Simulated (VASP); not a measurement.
These are MS2 meta-GGA, VASP's PBE PAW potentials (set 64) (plane waves; VASP 6.6.1) values and carry that method's errors.

VASP input:

**POSCAR**
```
KZnF3
1.0
  4.0500000000   0.0000000000   0.0000000000
  0.0000000000   4.0500000000   0.0000000000
  0.0000000000   0.0000000000   4.0500000000
K Zn F
1 1 3
Direct
  0.0000000000   0.0000000000   0.0000000000
  0.5000000000   0.5000000000   0.5000000000
  0.5000000000   0.0000000000   0.5000000000
  0.0000000000   0.5000000000   0.5000000000
  0.5000000000   0.5000000000   0.0000000000
```

**INCAR**
```
SYSTEM  =  KZnF3
PREC  =  Accurate; ENCUT  =  520; LREAL  =  .FALSE.
LASPH  =  .TRUE.
EDIFF  =  1E-6; NELM  =  100; ALGO  =  Normal
LMAXMIX  =  4; LMIXTAU  =  .TRUE.
ISMEAR  =  0; SIGMA  =  0.05
METAGGA  =  MS2
IBRION  =  2; NSW  =  60; ISIF  =  3
EDIFFG  =  -0.02
LWAVE  =  .FALSE.; LCHARG  =  .FALSE.
```

### KPOINTS
```
Automatic mesh
0
Gamma
5 5 5
0 0 0
```

POTCAR, in this order: K_sv Zn F (PBE.64 set). Program: vasp_std.

Output

**OUTCAR**
```
 ion  position               nearest neighbor table
   1  0.000  0.000  0.000-
   2  0.500  0.500  0.500-   3 2.02   4 2.02   5 2.02   5 2.02   3 2.02   4 2.02
   3  0.500  0.000  0.500-   2 2.02   2 2.02
   4  0.000  0.500  0.500-   2 2.02   2 2.02
   5  0.500  0.500  0.000-   2 2.02   2 2.02
  LATTYP: Found a simple cubic cell.
 ALAT       =     4.0500000000
 Subroutine PRICEL returns:
 Original cell was already a primitive cell.
 Subroutine GETGRP returns: Found 48 space group operations
The static configuration has the point symmetry O_h .
The dynamic configuration has the point symmetry O_h .
 Subroutine INISYM returns: Found 48 space group operations
 Subroutine IBZKPT returns following result:
 Found     10 irreducible k-points:

 Following reciprocal coordinates:
            Coordinates               Weight
  0.000000  0.000000  0.000000      1.000000
  0.200000  0.000000  0.000000      6.000000
  0.400000  0.000000  0.000000      6.000000
  0.200000  0.200000  0.000000     12.000000
  0.400000  0.200000  0.000000     24.000000
  0.400000  0.400000  0.000000     12.000000
  0.200000  0.200000  0.200000      8.000000
  0.400000  0.200000  0.200000     24.000000
  0.400000  0.400000  0.200000     24.000000
  0.400000  0.400000  0.400000      8.000000
   k-points           NKPTS =     10   k-points in BZ     NKDIM =     10   number of bands    NBANDS=     25
   number of dos      NEDOS =    301   number of ions     NIONS =      5
   total plane-waves  NPLWV =  27000
   dimension x,y,z NGX =    30 NGY =   30 NGZ =   30
   dimension x,y,z NGXF=    60 NGYF=   60 NGZF=   60
   ions per type =               1   1   3
   PREC   = accura    normal or accurate (medium, high low for compatibility)
   ISTART =      0    job   : 0-new  1-cont  2-samecut
   ICHARG =      2    charge: 1-file 2-atom 10-const
   ISPIN  =      1    spin polarized calculation?
   LNONCOLLINEAR =      F non collinear calculations
...
```

### OSZICAR
```
       N       E                     dE             d eps       ncg     rms          rms(c)
DAV:   1     0.400150549530E+03    0.40015E+03   -0.21570E+04   500   0.187E+03
DAV:   2    -0.195810597494E+02   -0.41973E+03   -0.40852E+03   604   0.481E+02
DAV:   3    -0.517728729403E+02   -0.32192E+02   -0.32016E+02   616   0.148E+02
DAV:   4    -0.524650217516E+02   -0.69215E+00   -0.68896E+00   752   0.196E+01
DAV:   5    -0.524750897606E+02   -0.10068E-01   -0.10066E-01   627   0.218E+00    0.108E+01
DAV:   6    -0.390353459673E+02    0.13440E+02   -0.18298E+01   711   0.588E+01    0.817E+00
DAV:   7    -0.383181649684E+02    0.71718E+00   -0.15217E+01   749   0.429E+01    0.681E+00
DAV:   8    -0.345729629725E+02    0.37452E+01   -0.79647E+00   703   0.337E+01    0.383E+00
DAV:   9    -0.359764354550E+02   -0.14035E+01   -0.91714E-01   546   0.131E+01    0.156E+00
DAV:  10    -0.348231716937E+02    0.11533E+01   -0.91750E-01   587   0.150E+01    0.108E+00
DAV:  11    -0.347610418402E+02    0.62130E-01   -0.16707E-01   508   0.410E+00    0.751E-01
DAV:  12    -0.348532847424E+02   -0.92243E-01   -0.12742E-01   570   0.432E+00    0.520E-01
DAV:  13    -0.348506689074E+02    0.26158E-02   -0.83571E-03   612   0.941E-01    0.405E-01
DAV:  14    -0.348525821433E+02   -0.19132E-02   -0.44953E-02   640   0.233E+00    0.543E-01
DAV:  15    -0.348495189622E+02    0.30632E-02   -0.13576E-02   630   0.138E+00    0.134E-01
DAV:  16    -0.348496050389E+02   -0.86077E-04   -0.52188E-04   603   0.212E-01    0.903E-02
DAV:  17    -0.348490474267E+02    0.55761E-03   -0.32375E-04   768   0.247E-01    0.465E-02
DAV:  18    -0.348490039566E+02    0.43470E-04   -0.12232E-04   535   0.153E-01    0.256E-02
DAV:  19    -0.348489881914E+02    0.15765E-04   -0.18229E-05   762   0.673E-02    0.221E-02
DAV:  20    -0.348489819917E+02    0.61997E-05   -0.94964E-06   624   0.283E-02    0.998E-03
DAV:  21    -0.348489774167E+02    0.45751E-05   -0.16009E-06   398   0.190E-02    0.496E-03
DAV:  22    -0.348489785027E+02   -0.10861E-05   -0.25404E-07   290   0.878E-03    0.353E-03
DAV:  23    -0.348489764215E+02    0.20813E-05   -0.45997E-07   277   0.607E-03    0.207E-03
DAV:  24    -0.348489766476E+02   -0.22610E-06   -0.91966E-08   265   0.325E-03
   1 F= -.34848977E+02 E0= -.34848977E+02  d E =-.348490E+02
       N       E                     dE             d eps       ncg     rms          rms(c)
DAV:   1    -0.348555107232E+02   -0.65343E-02   -0.12458E-01   530   0.490E+00    0.595E-01
DAV:   2    -0.348489776322E+02    0.65331E-02   -0.22467E-02   504   0.157E+00    0.170E-01
DAV:   3    -0.348483407197E+02    0.63691E-03   -0.17583E-03   582   0.868E-01    0.875E-02
DAV:   4    -0.348479422587E+02    0.39846E-03   -0.14831E-03   606   0.559E-01    0.671E-02
DAV:   5    -0.348485834911E+02   -0.64123E-03   -0.79116E-04   510   0.341E-01    0.382E-02
DAV:   6    -0.348471294823E+02    0.14540E-02   -0.83088E-04   542   0.376E-01    0.248E-02
DAV:   7    -0.348486715321E+02   -0.15420E-02   -0.63712E-04   502   0.277E-01    0.911E-03
DAV:   8    -0.348486758483E+02   -0.43161E-05   -0.31313E-05   593   0.521E-02    0.499E-03
DAV:   9    -0.348486921819E+02   -0.16334E-04   -0.11986E-06   426   0.256E-02    0.227E-03
DAV:  10    -0.348487052871E+02   -0.13105E-04   -0.29248E-06   487   0.157E-02    0.249E-03
DAV:  11    -0.348486960943E+02    0.91928E-05   -0.15359E-06   346   0.170E-02    0.126E-03
DAV:  12    -0.348487005143E+02   -0.44200E-05   -0.17064E-07   256   0.927E-03    0.232E-04
DAV:  13    -0.348486990220E+02    0.14923E-05   -0.48045E-08   256   0.402E-03    0.442E-04
DAV:  14    -0.348486995323E+02   -0.51026E-06   -0.18330E-08   256   0.193E-03
   2 F= -.34848700E+02 E0= -.34848700E+02  d E =0.277115E-03
```

File OUTCAR:
```
------------------------ aborting loop because EDIFF is reached ----------------------------------------
  FORCE on cell =-STRESS in cart. coord.  units (eV):
  Direction    XX          YY          ZZ          XY          YZ          ZX
  --------------------------------------------------------------------------------------
  Total        0.0106394      0.0106394      0.0106394      0.0000000     -0.0000000      0.0000000
  in kB        0.2556624      0.2556624      0.2556624      0.0000000     -0.0000000      0.0000000
  external PRESSURE =       0.2556624 kB  Pullay stress =       0.0000000 kB
  volume of cell :       66.67
      direct lattice vectors                 reciprocal lattice vectors
     4.054960281  0.000000000  0.000000000     0.246611540  0.000000000  0.000000000
    -0.000000000  4.054960281  0.000000000    -0.000000000  0.246611540  0.000000000
    -0.000000000 -0.000000000  4.054960281    -0.000000000 -0.000000000  0.246611540
 POSITION                                       TOTAL-FORCE (eV/Angst)
 -----------------------------------------------------------------------------------
      0.00000      0.00000      0.00000         0.000000      0.000000      0.000000
      2.02748      2.02748      2.02748        -0.000000     -0.000000      0.000000
      2.02748      0.00000      2.02748         0.000000     -0.000000      0.000000
     -0.00000      2.02748      2.02748        -0.000000     -0.000000      0.000000
      2.02748      2.02748      0.00000         0.000000      0.000000      0.000000
 -----------------------------------------------------------------------------------
    total drift:                                0.000000      0.000000     -0.000000
  FREE ENERGIE OF THE ION-ELECTRON SYSTEM (eV)
  ---------------------------------------------------
  free  energy   TOTEN  =       -34.8486995323 eV

  energy  without entropy=      -34.8486995323  energy(sigma->0) =      -34.84869953

 reached required accuracy - stopping structural energy minimisation
```
(Selected blocks of OUTCAR.)

**CONTCAR**
```
KZnF3
   1.00000000000000
     4.0549602812939911    0.0000000000000000    0.0000000000000000
    -0.0000000000000000    4.0549602812939911    0.0000000000000000
    -0.0000000000000000   -0.0000000000000000    4.0549602812939911
  K               Zn              F
     1     1     3
Direct
     0.0000000000000000    0.0000000000000000    0.0000000000000000
     0.5000000000000000    0.5000000000000000    0.5000000000000000
     0.5000000000000000    0.0000000000000000    0.5000000000000000
     0.0000000000000000    0.5000000000000000    0.5000000000000000
     0.5000000000000000    0.5000000000000000    0.0000000000000000
```

File OUTCAR:
```
 val. band max:       -1.2287211441   @ k =   0.4000   0.4000   0.0000

 cond. band min:       2.9693344326   @ k =   0.0000   0.0000   0.0000


 Fermi energy:        -0.9713624886

 k-point     1 :       0.0000    0.0000    0.0000
  band No.  band energies     occupation
      1     -29.5530      2.00000
      2     -24.2091      2.00000
      3     -23.6502      2.00000
      4     -23.6502      2.00000
      5     -11.9403      2.00000
      6     -11.9403      2.00000
      7     -11.9403      2.00000
      8      -5.2304      2.00000
      9      -5.2304      2.00000
     10      -5.2304      2.00000
     11      -4.2993      2.00000
     12      -4.2993      2.00000
     13      -4.2993      2.00000
     14      -4.0535      2.00000
     15      -4.0535      2.00000
     16      -3.2200      2.00000
     17      -3.2200      2.00000
     18      -3.2200      2.00000
     19      -2.9874      2.00000
     20      -2.9874      2.00000
     21      -2.9874      2.00000
     22       2.9693      0.00000
     23       8.1706      0.00000
     24       8.1706      0.00000
     25       8.8148      0.00000

 k-point     2 :       0.2000    0.0000    0.0000
  band No.  band energies     occupation
      1     -29.5462      2.00000
      2     -24.1671      2.00000
      3     -23.6882      2.00000
      4     -23.6485      2.00000
      5     -11.9428      2.00000
      6     -11.9259      2.00000
      7     -11.9259      2.00000
      8      -5.8316      2.00000
      9      -5.2019      2.00000
     10      -5.2019      2.00000
     11      -4.4685      2.00000
     12      -4.4685      2.00000
     13      -4.2979      2.00000
     14      -4.0533      2.00000
     15      -3.8655      2.00000
     16      -3.2917      2.00000
     17      -3.1609      2.00000
     18      -3.1609      2.00000
     19      -2.9406      2.00000
     20      -2.9406      2.00000
     21      -2.8949      2.00000
     22       3.7337      0.00000
     23       8.3873      0.00000
...
```

The compound is KZnF3 in the cubic perovskite structure. This run relaxes it. Symmetry was kept, so distortions that lower it aren't found. The band edges are those of the 5×5×5 mesh, which misses the zone boundary (M and R), where the valence band peaks. The gap read from them is therefore too wide.
